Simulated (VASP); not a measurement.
All values below come from PBE GGA, VASP's PBE PAW potentials (set 64) (plane waves; VASP).

A VASP calculation is set up with these files.

**KPOINTS**
```
Automatic mesh
0
Gamma
5 4 1
0 0 0
```

### POSCAR
```
CsBr(110) slab
1
    4.3897930130     0.0000000000     0.0000000000
    0.0000000000     6.2081046282     0.0000000000
    0.0000000000     0.0000000000    30.8691881893
Cs Br
5 5
Direct
  0.0000000000   0.5000000000   0.2988900000
  0.0000000000   0.0000000000   0.3994450000
  0.0000000000   0.5000000000   0.5000000000
  0.0000000000   0.0000000000   0.6005550000
  0.0000000000   0.5000000000   0.7011100000
  0.5000000000   0.0000000000   0.2988900000
  0.5000000000   0.5000000000   0.3994450000
  0.5000000000   0.0000000000   0.5000000000
  0.5000000000   0.5000000000   0.6005550000
  0.5000000000   0.0000000000   0.7011100000
```

**INCAR**
```
# general
SYSTEM   =  CsBr(110) slab
PREC     =  Normal
ENCUT    =  400   # plane-wave cut-off (eV)
LREAL    =  .FALSE.   # projection in real space or not
LASPH    =  .TRUE.   # aspherical one-centre terms

# electronic loop
EDIFF    =  1E-5   # SCF stop (eV)
NELM     =  100   # most electronic steps
NELMIN   =  4
ALGO     =  Normal   # blocked Davidson
LMAXMIX  =  4   # l cut-off of mixed one-centre charges

# smearing
ISMEAR   =  0   # Gaussian
SIGMA    =  0.05

# functional
GGA      =  PE

# ions
IBRION   =  2   # conjugate gradients
NSW      =  50   # most ionic steps
ISIF     =  2
EDIFFG   =  -0.03

# output
LWAVE    =  .TRUE.
LCHARG   =  .FALSE.

# other
LDIPOL   =  .TRUE.
IDIPOL   =  3
DIPOL    =  0.5 0.5 0.5
```

POTCAR, in this order: Cs_sv Br (PBE.64 set). Program: vasp_std.

The resulting files:

**OUTCAR**
```
 ion  position               nearest neighbor table
   1  0.000  0.500  0.299-
   2  0.000  0.000  0.399-
   3  0.000  0.500  0.500-
   4  0.000  0.000  0.601-
   5  0.000  0.500  0.701-
   6  0.500  0.000  0.299-
   7  0.500  0.500  0.399-
   8  0.500  0.000  0.500-
   9  0.500  0.500  0.601-
  10  0.500  0.000  0.701-
  LATTYP: Found a simple orthorhombic cell.
 ALAT       =     4.3897930130
 B/A-ratio  =     1.4142135198
 C/A-ratio  =     7.0320372960
 Subroutine PRICEL returns:
 Original cell was already a primitive cell.
 Subroutine GETGRP returns: Found  8 space group operations
The static configuration has the point symmetry D_2h.
The dynamic configuration has the point symmetry D_2h.
 Subroutine INISYM returns: Found  8 space group operations
 Subroutine IBZKPT returns following result:
 Found      9 irreducible k-points:

 Following reciprocal coordinates:
            Coordinates               Weight
  0.000000  0.000000  0.000000      1.000000
  0.200000  0.000000  0.000000      2.000000
  0.400000  0.000000  0.000000      2.000000
  0.000000  0.250000  0.000000      2.000000
  0.200000  0.250000  0.000000      4.000000
  0.400000  0.250000  0.000000      4.000000
  0.000000  0.500000  0.000000      1.000000
  0.200000  0.500000  0.000000      2.000000
  0.400000  0.500000  0.000000      2.000000
   k-points           NKPTS =      9   k-points in BZ     NKDIM =      9   number of bands    NBANDS=     48
   number of dos      NEDOS =    301   number of ions     NIONS =     10
   total plane-waves  NPLWV = 115200
   dimension x,y,z NGX =    24 NGY =   30 NGZ =  160
   dimension x,y,z NGXF=    48 NGYF=   60 NGZF=  320
   ions per type =               5   5
   PREC   = normal    normal or accurate (medium, high low for compatibility)
   ISTART =      0    job   : 0-new  1-cont  2-samecut
   ICHARG =      2    charge: 1-file 2-atom 10-const
   ISPIN  =      1    spin polarized calculation?
   LNONCOLLINEAR =      F non collinear calculations
   LSORBIT =      F    spin-orbit coupling
   INIWAV =      1    electr: 0-lowe 1-rand  2-diag
   ENCUT  =  400.0 eV  29.40 Ry    5.42 a.u.   7.16 10.12 50.34*2*pi/ulx,y,z
   NELM   =    100;   NELMIN=  4; NELMDL= -5     # of ELM steps
   EDIFF  = 0.1E-04   stopping-criterion for ELM
   LREAL  =      F    real-space projection
   NLSPLINE    = F    spline interpolate recip. space projectors
   LMAXMIX     =    4 max onsite mixed and CHGCAR
   VOSKOWN=      0    Vosko Wilk Nusair interpolation
   EDIFFG = -.3E-01   stopping-criterion for IOM
   NSW    =     50    number of steps for IOM
   NBLOCK =      1;   KBLOCK =     50    inner block; outer block
   IBRION =      2    ionic relax: 0-MD 1-quasi-New 2-CG
   NFREE  =      1    steps in history (QN), initial steepest desc. (CG)
   ISIF   =      2    stress and relaxation
   ISYM   =      2    0-nonsym 1-usesym 2-fastsym
   TEIN   =    0.0    initial temperature
   TEBEG  =    0.0;   TEEND  =   0.0 temperature during run
   SMASS  =  -3.00    Nose mass-parameter (am)
   PSTRESS=    0.0 pullay stress
   NELECT =      80.0000    total number of electrons
   EFERMI =   0.00;   METHOD = LEGACY
   ISMEAR =     0;   SIGMA  =   0.05  broadening in eV -4-tet -1-fermi 0-gaus
   IALGO  =     38    algorithm
   LDIAG  =      T    sub-space diagonalisation (order eigenvalues)
   IMIX   =      4    mixing-type and parameters
     AMIX     =   0.40;   BMIX     =  1.00
     AMIX_MAG =   1.60;   BMIX_MAG =  1.00
     AMIN     =   0.10
...
```

**OSZICAR**
```
       N       E                     dE             d eps       ncg     rms          rms(c)
DAV:   1     0.694666726276E+03    0.69467E+03   -0.24764E+04   888   0.103E+03
DAV:   2     0.861231685519E+02   -0.60854E+03   -0.59413E+03  1280   0.223E+02
DAV:   3    -0.278418047440E+02   -0.11396E+03   -0.11374E+03  1000   0.104E+02
DAV:   4    -0.316262891951E+02   -0.37845E+01   -0.37796E+01  1008   0.240E+01
DAV:   5    -0.317110397338E+02   -0.84751E-01   -0.84735E-01  1064   0.310E+00    0.426E+00
DAV:   6    -0.301351518940E+02    0.15759E+01   -0.26500E+00  1000   0.408E+00    0.261E+00
DAV:   7    -0.297717303267E+02    0.36342E+00   -0.12462E+00  1120   0.280E+00    0.163E+00
DAV:   8    -0.297092085399E+02    0.62522E-01   -0.10281E-01  1008   0.140E+00    0.371E-01
DAV:   9    -0.296889693049E+02    0.20239E-01   -0.62944E-02  1008   0.679E-01    0.262E-01
DAV:  10    -0.296820872578E+02    0.68820E-02   -0.11455E-02  1008   0.395E-01    0.996E-02
DAV:  11    -0.296807693466E+02    0.13179E-02   -0.45954E-03  1016   0.199E-01    0.752E-02
DAV:  12    -0.296829618167E+02   -0.21925E-02   -0.13229E-03  1008   0.129E-01    0.459E-02
DAV:  13    -0.296843702865E+02   -0.14085E-02   -0.10906E-03   968   0.892E-02    0.238E-02
DAV:  14    -0.296851999705E+02   -0.82968E-03   -0.19627E-04  1008   0.472E-02    0.189E-02
DAV:  15    -0.296862334519E+02   -0.10335E-02   -0.12464E-04   896   0.383E-02    0.648E-03
DAV:  16    -0.296865842112E+02   -0.35076E-03   -0.40047E-05   848   0.184E-02    0.629E-03
DAV:  17    -0.296868146550E+02   -0.23044E-03   -0.21524E-05   800   0.112E-02    0.390E-03
DAV:  18    -0.296869071602E+02   -0.92505E-04   -0.10749E-05   704   0.715E-03    0.170E-03
DAV:  19    -0.296869954482E+02   -0.88288E-04   -0.88883E-06   728   0.579E-03    0.184E-03
DAV:  20    -0.296870271411E+02   -0.31693E-04   -0.13212E-06   648   0.278E-03    0.908E-04
DAV:  21    -0.296870534395E+02   -0.26298E-04   -0.12309E-06   632   0.218E-03    0.574E-04
DAV:  22    -0.296870597695E+02   -0.63299E-05   -0.49878E-07   640   0.128E-03
   1 F= -.29687060E+02 E0= -.29687060E+02  d E =-.296871E+02
       N       E                     dE             d eps       ncg     rms          rms(c)
DAV:   1    -0.296875772623E+02   -0.52382E-03   -0.58936E-02   992   0.761E-01    0.529E-02
DAV:   2    -0.296877285600E+02   -0.15130E-03   -0.16667E-03   960   0.130E-01    0.198E-02
DAV:   3    -0.296877239249E+02    0.46351E-05   -0.17698E-05   824   0.172E-02    0.144E-02
DAV:   4    -0.296877213172E+02    0.26078E-05   -0.13958E-05   728   0.156E-02
   2 F= -.29687721E+02 E0= -.29687721E+02  d E =-.661548E-03
       N       E                     dE             d eps       ncg     rms          rms(c)
DAV:   1    -0.296880945698E+02   -0.37064E-03   -0.52982E-01   968   0.228E+00    0.156E-01
DAV:   2    -0.296894587364E+02   -0.13642E-02   -0.14929E-02   960   0.389E-01    0.610E-02
DAV:   3    -0.296894188475E+02    0.39889E-04   -0.16735E-04  1032   0.518E-02    0.447E-02
DAV:   4    -0.296893984325E+02    0.20415E-04   -0.11007E-04   992   0.437E-02    0.238E-02
DAV:   5    -0.296894043423E+02   -0.59099E-05   -0.35133E-05   952   0.206E-02
   3 F= -.29689404E+02 E0= -.29689404E+02  d E =-.234457E-02
       N       E                     dE             d eps       ncg     rms          rms(c)
DAV:   1    -0.296861648295E+02    0.32336E-02   -0.21134E+00   864   0.456E+00    0.315E-01
DAV:   2    -0.296916743760E+02   -0.55095E-02   -0.60427E-02   968   0.780E-01    0.122E-01
DAV:   3    -0.296915182632E+02    0.15611E-03   -0.67736E-04  1024   0.104E-01    0.890E-02
DAV:   4    -0.296914249298E+02    0.93333E-04   -0.42577E-04   992   0.864E-02    0.476E-02
DAV:   5    -0.296914438337E+02   -0.18904E-04   -0.14107E-04  1024   0.413E-02    0.181E-02
DAV:   6    -0.296914568004E+02   -0.12967E-04   -0.14416E-05   744   0.215E-02    0.117E-02
DAV:   7    -0.296914809109E+02   -0.24110E-04   -0.25085E-05   752   0.271E-02    0.409E-03
DAV:   8    -0.296914854375E+02   -0.45266E-05   -0.12351E-05   656   0.111E-02
   4 F= -.29691485E+02 E0= -.29691485E+02  d E =-.442567E-02
```

**OUTCAR**
```
------------------------ aborting loop because EDIFF is reached ----------------------------------------
  FORCE on cell =-STRESS in cart. coord.  units (eV):
  Direction    XX          YY          ZZ          XY          YZ          ZX
  --------------------------------------------------------------------------------------
  Total        0.4093319     -2.3465362     -0.3170361      0.0000000      0.0000000      0.0000000
  in kB        0.7795749     -4.4689918     -0.6037971      0.0000000      0.0000000      0.0000000
  external PRESSURE =      -1.4310713 kB  Pullay stress =       0.0000000 kB
  volume of cell :      841.26
      direct lattice vectors                 reciprocal lattice vectors
     4.389793013  0.000000000  0.000000000     0.227801174  0.000000000  0.000000000
     0.000000000  6.208104628  0.000000000     0.000000000  0.161079759  0.000000000
     0.000000000  0.000000000 30.869188189     0.000000000  0.000000000  0.032394762
 POSITION                                       TOTAL-FORCE (eV/Angst)
 -----------------------------------------------------------------------------------
      4.38979      3.10405      9.25557         0.000000      0.000000      0.015953
      4.38979      0.00000     12.31471         0.000000      0.000000     -0.024906
      4.38979      3.10405     15.43459         0.000000      0.000000      0.000000
      4.38979      0.00000     18.55448         0.000000      0.000000      0.024906
      0.00000      3.10405     21.61362        -0.000000     -0.000000     -0.015953
      2.19490      6.20810      9.22924         0.000000     -0.000000      0.013840
      2.19490      3.10405     12.30726         0.000000      0.000000     -0.005222
      2.19490      0.00000     15.43459         0.000000      0.000000      0.000000
      2.19490      3.10405     18.56193         0.000000      0.000000      0.005222
      2.19490      0.00000     21.63995        -0.000000     -0.000000     -0.013840
 -----------------------------------------------------------------------------------
    total drift:                                0.000000     -0.000000      0.000000
  FREE ENERGIE OF THE ION-ELECTRON SYSTEM (eV)
  ---------------------------------------------------
  free  energy   TOTEN  =       -29.6914854375 eV

  energy  without entropy=      -29.6914854375  energy(sigma->0) =      -29.69148544

 reached required accuracy - stopping structural energy minimisation
```
(Selected blocks of OUTCAR.)

CONTCAR:
```
CsBr(110) slab
   1.00000000000000
     4.3897930130000002    0.0000000000000000    0.0000000000000000
     0.0000000000000000    6.2081046282000001    0.0000000000000000
     0.0000000000000000    0.0000000000000000   30.8691881893000009
  Cs              Br
     5     5
Direct
     1.0000000000000000    0.5000000000000000    0.2998320167785595
     1.0000000000000000    0.0000000000000000    0.3989319411129885
     1.0000000000000000    0.5000000000000000    0.5000000000000000
     1.0000000000000000    0.0000000000000000    0.6010680588870114
     0.0000000000000000    0.5000000000000000    0.7001679832214406
     0.5000000000000000    1.0000000000000000    0.2989790195253231
     0.5000000000000000    0.5000000000000000    0.3986907221013785
     0.5000000000000000    0.0000000000000000    0.5000000000000000
     0.5000000000000000    0.5000000000000000    0.6013092778986214
     0.5000000000000000    0.0000000000000000    0.7010209804746769
```

The cell is a thin slab with vacuum, built from CsBr (CsCl type): (110) face.
